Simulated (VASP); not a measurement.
# Driving VASP from ASE on Ni, part 2 of 3

Do ASE scripts that read Ni from different structure formats give one answer, and do several routes find one equilibrium volume? All runs use LDA. Left out of this account: 1 further run (fields: a reference on another mesh). This is not the structure that Ni takes at ambient conditions. The start is a computed cell from the Materials Project.

VASP 6.6.1; LDA, spin-polarised from a ferromagnetic start; plane waves and PAW (Ni).

Still holding for the runs below: The magnetic state follows from one typed start and may not be the lowest.

So far. Step 2 (Total energy, forces and stress (LDA, through ASE)): The pressure is -11.62 GPa and the largest force 0.000 eV/Å, so the cell is not at a minimum at these settings. Step 3 (Self-consistent run (LDA, through ASE)): The energy lies +3.56 meV an atom from the first script, on another mesh.

## (4) Relaxing cell and atoms (LDA, through ASE)

The start need not lie at this functional's minimum. ISIF = 3 frees volume, shape and positions, and EDIFFG sets the threshold on forces and stress at which the search stops.

run.py reads:

```python
import numpy as np
from ase.calculators.vasp import Vasp
from ase.io import read

atoms = read('Ni.cif')

calc = Vasp(
    xc='lda',
    pp='LDA',
    prec='Accurate',
    encut=400,
    ediff=1e-06,
    nelm=100,
    ismear=-1,
    sigma=0.05,
    lreal=False,
    algo='Normal',
    nbands=19,
    ispin=2,
    lasph=True,
    lmaxmix=4,
    lorbit=11,
    lwave=False,
    lcharg=False,
    kpar=2,
    ibrion=2,
    nsw=60,
    isif=3,
    ediffg=-0.01,
    pp_version='64',
    setups={'Ni': ''},
    kpts=(18, 18, 10),
    gamma=True,
    txt='vasp.out',
    magmom=[1.0, 1.0],
)
atoms.calc = calc

print("energy (eV):", round(atoms.get_potential_energy(), 6))
print("Fermi level (eV):", round(calc.get_fermi_level(), 4))
print("forces (eV/A):")
print(np.round(atoms.get_forces(), 4))
print("stress (GPa, Voigt, tension positive):", np.round(atoms.get_stress() * 160.21766, 3))
print("magnetic moment (muB):", round(atoms.get_magnetic_moment(), 3))
print("cell (A, degrees):", np.round(atoms.cell.cellpar(), 4))
print("volume (A^3):", round(atoms.get_volume(), 4))
print("positions:")
print(np.round(atoms.get_scaled_positions(), 5))
```

Ni.cif reads:

```cif
data_Ni
_cell_length_a 2.44802290
_cell_length_b 2.44802290
_cell_length_c 4.07280757
_cell_angle_alpha 90.00000000
_cell_angle_beta 90.00000000
_cell_angle_gamma 120.00000000
_space_group_name_H-M_alt 'P1'
_space_group_name_Hall 'P 1'
_space_group_IT_number 1
loop_
_space_group_symop_operation_xyz
'x,y,z'
loop_
_atom_site_label
_atom_site_type_symbol
_atom_site_symmetry_multiplicity
_atom_site_Wyckoff_symbol
_atom_site_fract_x
_atom_site_fract_y
_atom_site_fract_z
_atom_site_occupancy
Ni1 Ni 1 a 0.3333333300 0.6666666700 0.2500000000 1
Ni2 Ni 1 a 0.6666666700 0.3333333300 0.7500000000 1
```

Potentials, in the order of the species: Ni (LDA family, release 64).

The run is started by

```bash
$ export ASE_VASP_COMMAND="mpirun -np 2 vasp_std"
$ python run.py
```

The log of the run:

```text
energy (eV): -13.116039
Fermi level (eV): 10.2612
forces (eV/A):
[[ 0. -0.  0.]
 [-0.  0.  0.]]
stress (GPa, Voigt, tension positive): [-0.052 -0.052 -0.133 -0.    -0.     0.   ]
magnetic moment (muB): 1.16
cell (A, degrees): [  2.4161   2.4161   3.9688  90.      90.     120.    ]
volume (A^3): 20.0636
positions:
[[0.33333 0.66667 0.25   ]
 [0.66667 0.33333 0.75   ]]
```

The job ended after 3.1 min (2 MPI ranks of Intel Xeon Platinum 8259CL at 2.50GHz (Skylake/Cascade Lake), shared host; peak memory 0.36 GiB).

ASE turned this into the INCAR:

```
ENCUT = 400.000000
SIGMA = 0.050000
EDIFF = 1.00e-06
EDIFFG = -1.00e-02
ALGO = Normal
PREC = Accurate
IBRION = 2
ISIF = 3
ISMEAR = -1
ISPIN = 2
KPAR = 2
LMAXMIX = 4
LORBIT = 11
NBANDS = 19
NELM = 100
NSW = 60
MAGMOM = 2*1.0000
LASPH = .TRUE.
LCHARG = .FALSE.
LWAVE = .FALSE.
LREAL = .FALSE.
```

ASE turned this into the KPOINTS:

```
KPOINTS created by Atomic Simulation Environment
0
Gamma
18 18 10
0 0 0
```

VASP's own log, vasp.out:

```text
[... set-up lines as in an earlier step ...]
 entering main loop
       N       E                     dE             d eps       ncg     rms          rms(c)
DAV:   1     0.789043853937E+02    0.78904E+02   -0.79286E+03 18064   0.129E+03
DAV:   2    -0.116506850195E+02   -0.90555E+02   -0.84248E+02 17031   0.221E+02
DAV:   3    -0.152670201251E+02   -0.36163E+01   -0.35262E+01 18693   0.547E+01
DAV:   4    -0.153100643273E+02   -0.43044E-01   -0.43021E-01 19563   0.537E+00
DAV:   5    -0.153112687638E+02   -0.12044E-02   -0.12044E-02 18972   0.879E-01    0.148E+01
DAV:   6    -0.138140571059E+02    0.14972E+01   -0.91024E+00 18457   0.667E+01    0.879E+00
DAV:   7    -0.131322583999E+02    0.68180E+00   -0.19786E+00 18577   0.276E+01    0.269E+00
DAV:   8    -0.130976510156E+02    0.34607E-01   -0.13107E-02 25550   0.142E+00    0.130E+00
DAV:   9    -0.130921803747E+02    0.54706E-02   -0.65099E-04 24608   0.298E-01    0.418E-01
DAV:  10    -0.130904059648E+02    0.17744E-02   -0.15488E-04 29330   0.244E-01    0.518E-02
DAV:  11    -0.130904261121E+02   -0.20147E-04   -0.23013E-05 17901   0.466E-02    0.355E-02
DAV:  12    -0.130904006889E+02    0.25423E-04   -0.20284E-06 15430   0.258E-02    0.153E-02
DAV:  13    -0.130904002387E+02    0.45027E-06   -0.23359E-06 15713   0.161E-02
   1 F= -.13090400E+02 E0= -.13073445E+02  d E =-.130904E+02  mag=     1.1828
 curvature:   0.00 expect dE= 0.000E+00 dE for cont linesearch  0.000E+00
 trial: gam= 0.00000 g(F)=  0.289E-45 g(S)=  0.172E+00 ort = 0.000E+00 (trialstep = 0.100E+01)
 search vector abs. value=  0.172E+00
 bond charge predicted
       N       E                     dE             d eps       ncg     rms          rms(c)
DAV:   1    -0.173887624903E+02   -0.42984E+01   -0.28635E+01 18270   0.936E+01    0.181E+01
DAV:   2    -0.139837011345E+02    0.34051E+01   -0.12064E+01 18274   0.831E+01    0.691E+00
DAV:   3    -0.131800243794E+02    0.80368E+00   -0.21685E+00 18231   0.294E+01    0.285E+00
DAV:   4    -0.131019831977E+02    0.78041E-01   -0.18856E-02 22108   0.149E+00    0.144E+00
DAV:   5    -0.130708675630E+02    0.31116E-01   -0.57471E-03 25038   0.883E-01    0.712E-01
DAV:   6    -0.130683865697E+02    0.24810E-02   -0.31279E-03 21308   0.569E-01    0.197E-01
DAV:   7    -0.130684690414E+02   -0.82472E-04   -0.13471E-04 19545   0.101E-01    0.529E-02
DAV:   8    -0.130684664472E+02    0.25942E-05   -0.70284E-06 21411   0.314E-02    0.311E-02
DAV:   9    -0.130684629829E+02    0.34643E-05   -0.56824E-07 12215   0.930E-03    0.783E-03
DAV:  10    -0.130684628283E+02    0.15461E-06   -0.15033E-07  8898   0.407E-03
   2 F= -.13068463E+02 E0= -.13053299E+02  d E =0.219374E-01  mag=     1.1342
[...]
3 F= -.13131554E+02 E0= -.13115443E+02  d E =-.411540E-01  mag=     1.1629
[...]
4 F= -.13131561E+02 E0= -.13115466E+02  d E =-.411607E-01  mag=     1.1624
[...]
5 F= -.13132308E+02 E0= -.13116047E+02  d E =-.746968E-03  mag=     1.1608
[...]
6 F= -.13132346E+02 E0= -.13116017E+02  d E =-.784705E-03  mag=     1.1602
 curvature:  -0.53 expect dE=-0.113E-04 dE for cont linesearch -0.370E-05
 ZBRENT: interpolating
 opt :   1.1825  next Energy=   -13.132350 (dE=-0.789E-03)
 bond charge predicted
       N       E                     dE             d eps       ncg     rms          rms(c)
DAV:   1    -0.131323896214E+02   -0.43349E-04   -0.99867E-04 18811   0.235E-01    0.440E-02
DAV:   2    -0.131323605722E+02    0.29049E-04   -0.22642E-05 21851   0.838E-02    0.213E-02
DAV:   3    -0.131323506905E+02    0.98818E-05   -0.11771E-05 22277   0.425E-02    0.634E-03
DAV:   4    -0.131323520909E+02   -0.14005E-05   -0.12678E-06  9892   0.190E-02    0.253E-03
DAV:   5    -0.131323517489E+02    0.34204E-06   -0.22483E-07  8493   0.573E-03
   7 F= -.13132352E+02 E0= -.13116039E+02  d E =-.790784E-03  mag=     1.1603
 curvature:  -0.61 expect dE=-0.535E-05 dE for cont linesearch -0.931E-06
 trial: gam= 0.02745 g(F)=  0.157E-45 g(S)=  0.871E-05 ort =-0.464E-04 (trialstep = 0.951E+00)
 search vector abs. value=  0.723E-05
 reached required accuracy - stopping structural energy minimisation
```

From OUTCAR (step 4):

```text
 Found    222 irreducible k-points:

   NELECT =      20.0000    total number of electrons

 E-fermi :  10.2612

 spin component 1
 k-point     1 :       0.0000    0.0000    0.0000
  band No.  band energies     occupation
    ...
      8       8.5626      1.00000
      9       8.5626      1.00000
     10       9.6338      1.00000
     11       9.6338      1.00000
     12       9.7643      0.99995
     13      16.4861      0.00000
     14      33.6676      0.00000
     15      36.1151      0.00000
     16      36.1151      0.00000
     17      36.5932      0.00000
    ...

 k-point     2 :       0.0556   -0.0000    0.0000
  band No.  band energies     occupation
    ...
      7       8.1396      1.00000
      8       8.4957      1.00000
      9       8.5293      1.00000
     10       8.9216      1.00000
     11       9.6474      1.00000
     12      10.6191      0.00078
     13      16.5046      0.00000
     14      32.7155      0.00000
     15      34.5026      0.00000
     16      34.7705      0.00000
    ...

 k-point     3 :       0.1111   -0.0000    0.0000
  band No.  band energies     occupation
    ...
      7       8.0600      1.00000
      8       8.2776      1.00000
      9       8.4383      1.00000
     10       8.5655      1.00000
     11       9.6816      0.99999
     12      11.6403      0.00000
     13      16.5648      0.00000
     14      30.1696      0.00000
     15      33.0078      0.00000
     16      33.6651      0.00000
    ...

 k-point     4 :       0.1667    0.0000    0.0000
  band No.  band energies     occupation
    ...
      7       8.2395      1.00000
      8       8.3103      1.00000
      9       8.4263      1.00000
     10       8.4939      1.00000
     11       9.7233      0.99998
     12      12.7592      0.00000
     13      16.6803      0.00000
     14      27.3920      0.00000
     15      31.3484      0.00000
     16      33.0015      0.00000
    ...

  Total        0.0064743      0.0064743      0.0166500     -0.0000000      0.0000000      0.0000000
  in kB        0.5170092      0.5170092      1.3295840     -0.0000000      0.0000000      0.0000000
  external PRESSURE =       0.7878675 kB  Pullay stress =       0.0000000 kB

  energy-cutoff  :      400.00
  volume of cell :       20.06
      direct lattice vectors                 reciprocal lattice vectors
     2.416056050 -0.000000000  0.000000000     0.413897683  0.238963938  0.000000000
    -1.208028025  2.092365916 -0.000000000     0.000000000  0.477927877 -0.000000000
    -0.000000000  0.000000000  3.968837390    -0.000000000  0.000000000  0.251962956

 POSITION                                       TOTAL-FORCE (eV/Angst)
 -----------------------------------------------------------------------------------
     -0.00000      1.39491      0.99221         0.000000     -0.000000      0.000000
      1.20803      0.69746      2.97663        -0.000000      0.000000      0.000000
 -----------------------------------------------------------------------------------
    total drift:                               -0.000000      0.000000     -0.000000

  FREE ENERGIE OF THE ION-ELECTRON SYSTEM (eV)
  ---------------------------------------------------
  free  energy   TOTEN  =       -13.1323517489 eV

  energy  without entropy=      -13.0997265570  energy(sigma->0) =      -13.11603915

 reached required accuracy - stopping structural energy minimisation

 total charge
# of ion       s       p       d       tot
------------------------------------------
    1        0.534   0.571   8.370   9.475
    2        0.534   0.571   8.370   9.475
--------------------------------------------------
tot          1.069   1.142  16.739  18.950

 magnetization (x)
# of ion       s       p       d       tot
------------------------------------------
    1       -0.004  -0.019   0.603   0.580
    2       -0.004  -0.019   0.603   0.580
--------------------------------------------------
tot         -0.008  -0.038   1.205   1.160

[... 7 parts as in an earlier step ...]

[... 10 further parts left out ...]
```

The run keeps the 24 symmetry operations of its start, so it cannot find a distortion of lower symmetry.

The steps of the relaxation:

```csv
step,energy less that of the first step (eV),largest force (eV/Å),pressure (GPa),volume (Å³)
1,0.0000,0.0000,-11.62,21.14
2,0.0219,0.0000,18.20,18.88
3,-0.0412,0.0000,-0.08,20.08
4,-0.0412,0.0000,0.20,20.06
5,-0.0419,0.0000,0.08,20.06
6,-0.0419,0.0000,0.11,20.06
7,-0.0420,0.0000,0.08,20.06
```

```csv
"conventional cell, symmetrised",before,after,change
a (Å),2.448,2.416,-1.3 %
b (Å),2.448,2.416,-1.3 %
c (Å),4.073,3.969,-2.6 %
volume (Å³/atom),10.57,10.03,-5.1 %
```

Final coordinates:

```cif
data_structure
_symmetry_space_group_name_H-M 'P 1'
_symmetry_Int_Tables_number 1
_cell_length_a 2.4161
_cell_length_b 2.4161
_cell_length_c 3.9688
_cell_angle_alpha 90.000
_cell_angle_beta 90.000
_cell_angle_gamma 120.000
_cell_volume 20.06
loop_
_atom_site_label
_atom_site_type_symbol
_atom_site_fract_x
_atom_site_fract_y
_atom_site_fract_z
_atom_site_occupancy
Ni1 Ni 0.33333 0.66667 0.25000 1
Ni2 Ni 0.66667 0.33333 0.75000 1
```

Numbers from this step:

```yaml
irreducible_k_points: 222
free_energy_toten: -13.13 eV
energy_at_zero_smearing: -13.12 eV
fermi_energy: 10.26 eV
pressure: 0.07879 GPa
moment_of_the_cell_from_the_last_line_of_the_log: 1.160 μB
scf_cycles_over_all_ionic_steps: 57
```

It ends with forces that vanish by symmetry and a pressure of 0.08 GPa.

## (5) Equation of state by an ASE loop (LDA)

An ASE loop scales the volume and fits the energies, which gives the bulk modulus from energies alone.

run.py reads:

```python
import numpy as np
from ase.calculators.vasp import Vasp
from ase.io import read
from ase.eos import EquationOfState
from ase.units import GPa

atoms = read('structure.vasp')

calc = Vasp(
    xc='lda',
    pp='LDA',
    prec='Accurate',
    encut=400,
    ediff=1e-06,
    nelm=100,
    ismear=-1,
    sigma=0.05,
    lreal=False,
    algo='Normal',
    nbands=19,
    ispin=2,
    lasph=True,
    lmaxmix=4,
    lorbit=11,
    lwave=False,
    lcharg=False,
    kpar=2,
    isif=2,
    pp_version='64',
    setups={'Ni': ''},
    kpts=(18, 18, 10),
    gamma=True,
    txt='vasp.out',
    magmom=[1.0, 1.0],
)
atoms.calc = calc

cell, volumes, energies = atoms.get_cell(), [], []
for x in [0.94, 0.96, 0.98, 1.0, 1.02, 1.04, 1.06]:
    atoms.set_cell(cell * x ** (1 / 3), scale_atoms=True)
    volumes.append(atoms.get_volume())
    energies.append(atoms.get_potential_energy())
    print(f"{x:.2f}  V = {volumes[-1]:.4f} A^3  E = {energies[-1]:.6f} eV")
v0, e0, b0 = EquationOfState(volumes, energies, eos="birchmurnaghan").fit()
print(f"V0 = {v0:.4f} A^3  E0 = {e0:.6f} eV  B0 = {b0 / GPa:.2f} GPa")
```

structure.vasp reads:

```
Ni
1.0
    2.4480228978      0.0000000000      0.0000000000
   -1.2240114489      2.1200500186      0.0000000000
    0.0000000000      0.0000000000      4.0728075700
Ni
2
Direct
    0.3333333300      0.6666666700      0.2500000000
    0.6666666700      0.3333333300      0.7500000000
```

The log of the run:

```text
0.94  V = 19.8693 A^3  E = -13.108645 eV
0.96  V = 20.2921 A^3  E = -13.109612 eV
0.98  V = 20.7148 A^3  E = -13.097358 eV
1.00  V = 21.1376 A^3  E = -13.073445 eV
1.02  V = 21.5603 A^3  E = -13.039281 eV
1.04  V = 21.9831 A^3  E = -12.995935 eV
1.06  V = 22.4058 A^3  E = -12.944641 eV
V0 = 20.1076 A^3  E0 = -13.110908 eV  B0 = 250.91 GPa
```

Run time: 4.6 min. Hardware: 2 MPI ranks; peak memory 0.36 GiB.

The INCAR that ASE wrote:

```
ENCUT = 400.000000
SIGMA = 0.050000
EDIFF = 1.00e-06
ALGO = Normal
PREC = Accurate
ISIF = 2
ISMEAR = -1
ISPIN = 2
KPAR = 2
LMAXMIX = 4
LORBIT = 11
NBANDS = 19
NELM = 100
MAGMOM = 2*1.0000
LASPH = .TRUE.
LCHARG = .FALSE.
LWAVE = .FALSE.
LREAL = .FALSE.
```

ASE turned this into the KPOINTS:

```
KPOINTS created by Atomic Simulation Environment
0
Gamma
18 18 10
0 0 0
```

VASP's own log, vasp.out (the last of its runs):

```text
[banner, memory and clock lines left out]
running    2 mpi-ranks, on    1 nodes
 distrk:  each k-point on    1 cores,    2 groups
 distr:  one band on    1 cores,    1 groups

 POSCAR found type information on POSCAR Ni
 POSCAR found :  1 types and       2 ions
 LDA part: xc-table for (Slater(with rela. corr.)+CA(PZ))
 , standard interpolation
 POSCAR, INCAR and KPOINTS ok, starting setup
 FFT: planning ... GRIDC
 FFT: planning ... GRID_SOFT
 FFT: planning ... GRID
 WAVECAR not read
 WARNING: random wavefunctions but no delay for mixing, default for NELMDL
 entering main loop
       N       E                     dE             d eps       ncg     rms          rms(c)
DAV:   1     0.802652946439E+02    0.80265E+02   -0.79324E+03 17880   0.128E+03
DAV:   2    -0.114679570044E+02   -0.91733E+02   -0.85379E+02 17061   0.220E+02
DAV:   3    -0.151386980900E+02   -0.36707E+01   -0.35694E+01 18724   0.547E+01
DAV:   4    -0.151828161181E+02   -0.44118E-01   -0.44093E-01 19963   0.543E+00
DAV:   5    -0.151840065942E+02   -0.11905E-02   -0.11904E-02 18961   0.851E-01    0.141E+01
DAV:   6    -0.138281377717E+02    0.13559E+01   -0.10022E+01 18405   0.686E+01    0.966E+00
DAV:   7    -0.129977883266E+02    0.83035E+00   -0.23219E+00 18478   0.292E+01    0.237E+00
DAV:   8    -0.129703009160E+02    0.27487E-01   -0.13184E-02 24604   0.106E+00    0.124E+00
DAV:   9    -0.129648162730E+02    0.54846E-02   -0.56338E-04 24771   0.279E-01    0.409E-01
DAV:  10    -0.129627895736E+02    0.20267E-02   -0.21165E-04 28733   0.297E-01    0.640E-02
DAV:  11    -0.129628231929E+02   -0.33619E-04   -0.30613E-05 17923   0.573E-02    0.330E-02
DAV:  12    -0.129627968446E+02    0.26348E-04   -0.17620E-06 14033   0.271E-02    0.175E-02
DAV:  13    -0.129627960661E+02    0.77855E-06   -0.25545E-06 16619   0.173E-02
   1 F= -.12962796E+02 E0= -.12944641E+02  d E =-.363099E-01  mag=     1.2015
```

OUTCAR, selected parts (step 5):

```text
   ENCUT  =  400.0 eV  29.40 Ry    5.42 a.u.   4.07  4.07  6.77*2*pi/ulx,y,z

   NELECT =      20.0000    total number of electrons

 E-fermi :   8.6370

 spin component 1
 k-point     1 :       0.0000    0.0000    0.0000
  band No.  band energies     occupation
    ...
      8       7.1474      1.00000
      9       7.1474      1.00000
     10       8.0121      1.00000
     11       8.0121      1.00000
     12       8.2392      0.99965
     13      13.8740      0.00000
     14      31.2889      0.00000
     15      32.8175      0.00000
     16      32.8175      0.00000
     17      33.3063      0.00000
    ...

 k-point     2 :       0.0556    0.0000    0.0000
  band No.  band energies     occupation
    ...
      7       6.7252      1.00000
      8       7.0897      1.00000
      9       7.1198      1.00000
     10       7.4319      1.00000
     11       8.0226      1.00000
     12       8.9507      0.00188
     13      13.8948      0.00000
     14      30.0706      0.00000
     15      31.6068      0.00000
     16      31.6154      0.00000
    ...

  Total       -2.8831766     -2.8831766     -3.1780453     -0.0000000      0.0000000      0.0000000
  in kB     -206.1676319   -206.1676319   -227.2528445     -0.0000000      0.0000000      0.0000000
  external PRESSURE =    -213.1960361 kB  Pullay stress =       0.0000000 kB

 POSITION                                       TOTAL-FORCE (eV/Angst)
 -----------------------------------------------------------------------------------
     -0.00000      1.44109      1.03817        -0.000000      0.000000      0.000000
      1.24802      0.72054      3.11452         0.000000     -0.000000      0.000000
 -----------------------------------------------------------------------------------
    total drift:                               -0.000000      0.000000     -0.000000

  FREE ENERGIE OF THE ION-ELECTRON SYSTEM (eV)
  ---------------------------------------------------
  free  energy   TOTEN  =       -12.9627960661 eV

  energy  without entropy=      -12.9264861693  energy(sigma->0) =      -12.94464112

 magnetization (x)
# of ion       s       p       d       tot
------------------------------------------
    1       -0.004  -0.018   0.630   0.608
    2       -0.004  -0.018   0.630   0.608
--------------------------------------------------
tot         -0.008  -0.037   1.260   1.215

[... 4 parts as in an earlier step ...]

[... 17 further parts left out ...]
```

Numbers from this step:

```
bulk modulus                  : 250.9 GPa
equilibrium volume of the fit : 10.05 Å³/atom
```

The fitted volume lies +0.22 % from the relaxed one.

[end of part 2 of 3]

[Lines on the potential files, build, host, timing and source positions are cut from VASP's logs without a mark.]

[Logs are printed without paths, hosts, clocks, repeated set-up lines and the standing remarks that a program may print on its own settings, such as how far it seeks lower states.]

[Hosts, paths, dates, database ids (printed as entryN), source tags and the programs' standing remarks are cut or masked in the printed files.]

[A measured line is paired with the nearest computed mode of its activity, which favours agreement.]

[In band tables of VASP the shares of atoms and orbitals are scaled to a sum of 1 inside the atoms' spheres.]
